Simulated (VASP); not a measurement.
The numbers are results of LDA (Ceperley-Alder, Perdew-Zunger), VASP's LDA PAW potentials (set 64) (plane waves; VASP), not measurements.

The input files of a VASP run:

File POSCAR:
```
Cu3Au
1.0
  3.6202834979   0.0000000000   0.0000000000
  0.0000000000   3.6202834979   0.0000000000
  0.0000000000   0.0000000000   3.6202834979
Cu Au
3 1
Cartesian
  0.0000000000   1.8101417490   1.8101417490
  1.8101417490   0.0000000000   1.8101417490
  1.8101417490   1.8101417490   0.0000000000
  0.0000000000   0.0000000000   0.0000000000
```

### INCAR
```
# general
SYSTEM  = Cu3Au
PREC    = Accurate
ENCUT   = 500
LREAL   = F
LASPH   = T

# electronic loop
EDIFF   = 1E-6   # SCF stop (eV)
NELM    = 100
ALGO    = Normal   # blocked Davidson
LMAXMIX = 6   # l cut-off of mixed one-centre charges

# smearing
ISMEAR  = 1   # Methfessel-Paxton
SIGMA   = 0.1   # width (eV)

# ions
IBRION  = 2   # conjugate gradients
NSW     = 40
ISIF    = 3
EDIFFG  = -0.02   # ionic stop
PSTRESS = 200   # kbar

# output
LWAVE   = F
LCHARG  = F
```

File KPOINTS:
```
Automatic mesh
0
Gamma
9 9 9
0 0 0
```

POTCAR, in this order: Cu Au (LDA.64 set). Program: vasp_std.

Energy and stress use the plane-wave basis of the starting cell. Unless said otherwise, spin-orbit coupling is left out, though it shifts the bands of the heavy elements here.

**Question.** Predict the energy per atom (σ→0), volume per atom, band gap (on the k-mesh).

**Answer.** 
```json
{
  "energy per atom (σ→0)": "-4.631 eV/atom",
  "band gap (on the k-mesh)": "none (metal, semimetal or under 0.01 eV)",
  "volume_per_atom": "11.42 Å³/atom"
}
```

OSZICAR:
```
...
DAV:   4    -0.185679038007E+02    0.97542E-01   -0.20437E-01  2732   0.115E+01    0.242E+00
DAV:   5    -0.185314584082E+02    0.36445E-01   -0.12252E-01  2986   0.898E+00    0.109E+00
DAV:   6    -0.185248217755E+02    0.66366E-02   -0.27371E-02  2808   0.338E+00    0.241E-01
DAV:   7    -0.185248210527E+02    0.72278E-06   -0.58754E-03  2796   0.114E+00    0.101E-01
DAV:   8    -0.185247543655E+02    0.66687E-04   -0.74732E-04  2744   0.471E-01    0.175E-02
DAV:   9    -0.185247532770E+02    0.10885E-05   -0.28324E-05  2502   0.741E-02    0.655E-03
DAV:  10    -0.185247534404E+02   -0.16342E-06   -0.14724E-06  1244   0.150E-02
   3 F= -.12822705E+02 E0= -.12822798E+02  d E =-.589176E-01
```

The compound is Cu3Au in the L1_2 structure. This run relaxes it under an external pressure of 20 GPa. Symmetry was kept, so distortions that lower it aren't found.
